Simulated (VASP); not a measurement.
These are LDA (Ceperley-Alder, Perdew-Zunger), VASP's LDA PAW potentials (set 64) (plane waves; VASP 6.6.1) values and carry that method's errors.

VASP ran on this input.

INCAR:
```
SYSTEM  =  Mg2Sn
PREC  =  Accurate; ENCUT  =  520; LREAL  =  .FALSE.
LASPH  =  .TRUE.
EDIFF  =  1E-7; NELM  =  100; ALGO  =  Normal
LMAXMIX  =  4
ISMEAR  =  -5
ISIF  =  2
LWAVE  =  .FALSE.; LCHARG  =  .TRUE.; LORBIT  =  11
NEDOS  =  601
```

### KPOINTS
```
Automatic mesh
0
Gamma
11 11 11
0 0 0
```

### POSCAR
```
Mg2Sn
1
    0.0000000000     3.3253388660     3.3253388660
    3.3253388660     0.0000000000     3.3253388660
    3.3253388660     3.3253388660     0.0000000000
Mg Sn
2 1
Direct
  0.2500000000   0.2500000000   0.2500000000
  0.7500000000   0.7500000000   0.7500000000
  0.0000000000   0.0000000000   0.0000000000
```

POTCAR, in this order: Mg Sn_d (LDA.64 set). Program: vasp_std.

The run wrote:

**OSZICAR**
```
       N       E                     dE             d eps       ncg     rms          rms(c)
DAV:   1     0.895540910340E+02    0.89554E+02   -0.86398E+03  1456   0.146E+03
DAV:   2    -0.220868096435E+01   -0.91763E+02   -0.90270E+02  1511   0.319E+02
DAV:   3    -0.913190567007E+01   -0.69232E+01   -0.68631E+01  1861   0.854E+01
DAV:   4    -0.930902967328E+01   -0.17712E+00   -0.17709E+00  1700   0.151E+01
DAV:   5    -0.931667857713E+01   -0.76489E-02   -0.76487E-02  2085   0.289E+00    0.348E+00
DAV:   6    -0.902316715951E+01    0.29351E+00   -0.31524E-01  1741   0.241E+00    0.189E+00
DAV:   7    -0.893898432048E+01    0.84183E-01   -0.23994E-01  1746   0.320E+00    0.446E-01
DAV:   8    -0.893783989822E+01    0.11444E-02   -0.13568E-02  1751   0.155E+00    0.165E-01
DAV:   9    -0.893776931833E+01    0.70580E-04   -0.75008E-04  1861   0.434E-01    0.288E-02
DAV:  10    -0.893773591469E+01    0.33404E-04   -0.66662E-05  1737   0.535E-02    0.108E-02
DAV:  11    -0.893773588265E+01    0.32036E-07   -0.55504E-06  1742   0.265E-02    0.403E-03
DAV:  12    -0.893773631855E+01   -0.43590E-06   -0.17751E-07  1445   0.540E-03    0.265E-03
DAV:  13    -0.893773705467E+01   -0.73612E-06   -0.19088E-07  1018   0.553E-03    0.327E-04
DAV:  14    -0.893773688561E+01    0.16907E-06   -0.16294E-08   868   0.141E-03    0.885E-05
DAV:  15    -0.893773688205E+01    0.35523E-08   -0.39716E-09   898   0.857E-04
   1 F= -.89377369E+01 E0= -.89377369E+01  d E =0.000000E+00
```

File OUTCAR:
```
------------------------ aborting loop because EDIFF is reached ----------------------------------------
  FORCE on cell =-STRESS in cart. coord.  units (eV):
  Direction    XX          YY          ZZ          XY          YZ          ZX
  --------------------------------------------------------------------------------------
  Total       -0.0211544     -0.0211544     -0.0211544     -0.0000000     -0.0000000      0.0000000
  in kB       -0.4608642     -0.4608642     -0.4608642     -0.0000000     -0.0000000      0.0000000
  external PRESSURE =      -0.4608642 kB  Pullay stress =       0.0000000 kB
  volume of cell :       73.54
      direct lattice vectors                 reciprocal lattice vectors
     0.000000000  3.325338866  3.325338866    -0.150360616  0.150360616  0.150360616
     3.325338866  0.000000000  3.325338866     0.150360616 -0.150360616  0.150360616
     3.325338866  3.325338866  0.000000000     0.150360616  0.150360616 -0.150360616
  FREE ENERGIE OF THE ION-ELECTRON SYSTEM (eV)
  ---------------------------------------------------
  free  energy   TOTEN  =        -8.9377368821 eV

  energy  without entropy=       -8.9377368821  energy(sigma->0) =       -8.93773688

 total charge

# of ion       s       p       d       tot
------------------------------------------
    1        0.191   0.140   0.021   0.351
    2        0.191   0.140   0.021   0.351
    3        1.144   1.495   9.922  12.562
--------------------------------------------------
tot          1.526   1.774   9.964  13.264
```
(Selected blocks of OUTCAR.)

For a metal the tetrahedron method with Blöchl corrections gives inexact stress and forces.

The compound is Mg2Sn in the antifluorite structure. It was relaxed first.
